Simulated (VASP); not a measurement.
A run of VASP 6.6.1 is set up as follows.

The input INCAR:

```
PREC     = Normal         # precision mode
ENCUT    = 520            # plane-wave cutoff, eV
EDIFF    = 1E-4           # SCF threshold, eV
ISMEAR   = 0              # smearing method
SIGMA    = 0.15           # smearing width, eV
LREAL    = False          # projectors in reciprocal space
LASPH    = True           # aspherical terms in the spheres
NELM     = 60             # most SCF steps
ALGO     = Fast           # electronic algorithm
ISIF     = 3              # what is computed and relaxed
LWAVE    = False          # write WAVECAR
LCHARG   = False          # write CHGCAR
GGA      = PE             # functional
IBRION   = 2              # ionic algorithm
NSW      = 24             # ionic steps
EDIFFG   = -0.08          # ionic threshold
```

Contents of KPOINTS:

```
regular mesh
0
Gamma
  6 6 3
```

POSCAR

```
MgSnO2
1.0
    3.2652915900     -1.5435071000      0.0000000000
    3.2652915900      1.5435071000      0.0000000000
   -3.1001501800      0.0000000000      5.4943992900
Mg Sn O
1 1 2
Direct
    0.0000000000      0.0000000000      0.5000000000
    0.0000000000      0.0000000000      0.0000000000
    0.4247229400      0.4247229400      0.7478557800
    0.5752770600      0.5752770600      0.2521442200
```

Potentials or basis: VASP PAW PBE potentials, release 64 (Mg, Sn_d, O).

Run with:

```console
$ cat potpaw_PBE.64/Mg/POTCAR potpaw_PBE.64/Sn_d/POTCAR potpaw_PBE.64/O/POTCAR > POTCAR
$ mpirun -np 1 vasp_std > vasp.out
```

Q: What does it give for the band gap on the k mesh?

A: 0.31 eV, indirect (least direct gap 0.37 eV).

Q: What does it give for the space group after relaxing (to 0.05 Å)?

A: C2/m (No. 12).

Q: Estimate the relaxed volume.

A: 12.75 Å³/atom.

Q: Predict the relaxed cell.

A: a = 3.199 Å, b = 3.199 Å, c = 6.307 Å, α = 108.27°, β = 108.27°, γ = 57.79°.

Final structure:
```
CELL_PARAMETERS angstrom
2.79895 -1.54569 0.09585
2.79895 1.54569 0.09585
-2.45814 0.00000 5.80795
ATOMIC_POSITIONS crystal
Mg 0.00000 0.00000 0.50000
Sn 0.00000 0.00000 0.00000
O 0.40399 0.40399 0.69284
O 0.59601 0.59601 0.30716
```

Caveat: spin-orbit coupling is left out, which moves the levels of the heavy elements; an odd mesh through Γ misses points on the zone boundary, where band edges often lie.

Cost: the PBE cell relaxation behind this (4 atoms in its input) needed 2.2 min of wall time on one MPI rank of AMD EPYC 9R45 (Zen 5). The host was shared with other jobs, which can slow a run.
